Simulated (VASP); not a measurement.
These are LDA (Ceperley-Alder, Perdew-Zunger), VASP's LDA PAW potentials (set 64) (plane waves; VASP) values and carry that method's errors.

Input for VASP

**INCAR**
```
ALGO=Normal
EDIFF=1E-7
ENCUT=400
ISIF=2
ISMEAR=-5
LASPH=.True.
LCHARG=.True.
LMAXMIX=4
LORBIT=11
LREAL=.False.
LWAVE=.False.
NEDOS=601
NELM=100
PREC=Accurate
SYSTEM=ZrRh
```

**KPOINTS**
```
kpoints
0
G
13 13 13
0 0 0
```

File POSCAR:
```
ZrRh
1
    3.2267615487    -0.0000000000     0.0000000000
   -0.0000000000     3.2267615487    -0.0000000000
    0.0000000000    -0.0000000000     3.2267615487
Rh Zr
1 1
Direct
  0.0000000000   0.0000000000   0.0000000000
  0.5000000000   0.5000000000   0.5000000000
```

POTCAR, in this order: Rh_pv Zr_sv (LDA.64 set). Program: vasp_std.

Predict the energy per atom (σ→0), band gap (on the k-mesh).

```
Property                                                     Value
------------------------  ----------------------------------------
energy per atom (σ→0)                               -9.744 eV/atom
band gap (on the k-mesh)  none (metal, semimetal or under 0.01 eV)
```

OSZICAR:
```
...
DAV:   8    -0.194889903269E+02    0.47208E-01   -0.42458E-01  3838   0.397E+00    0.831E-01
DAV:   9    -0.194884307374E+02    0.55959E-03   -0.28988E-02  3156   0.154E+00    0.124E-01
DAV:  10    -0.194882137467E+02    0.21699E-03   -0.11699E-03  3063   0.313E-01    0.267E-02
DAV:  11    -0.194882160893E+02   -0.23426E-05   -0.46088E-05  3952   0.509E-02    0.147E-02
DAV:  12    -0.194882147870E+02    0.13023E-05   -0.81346E-06  3296   0.249E-02    0.347E-03
DAV:  13    -0.194882146813E+02    0.10569E-06   -0.40145E-07  3035   0.575E-03    0.632E-04
DAV:  14    -0.194882146862E+02   -0.49354E-08   -0.32434E-08  1532   0.156E-03
   1 F= -.19488215E+02 E0= -.19488215E+02  d E =0.000000E+00
```

The structure comes from a measured ZrRh entry (Pm-3m) of the Crystallography Open Database, whose conditions weren't checked. It was relaxed first. The electron count is odd and the run is not spin-polarised, which forces a metal.
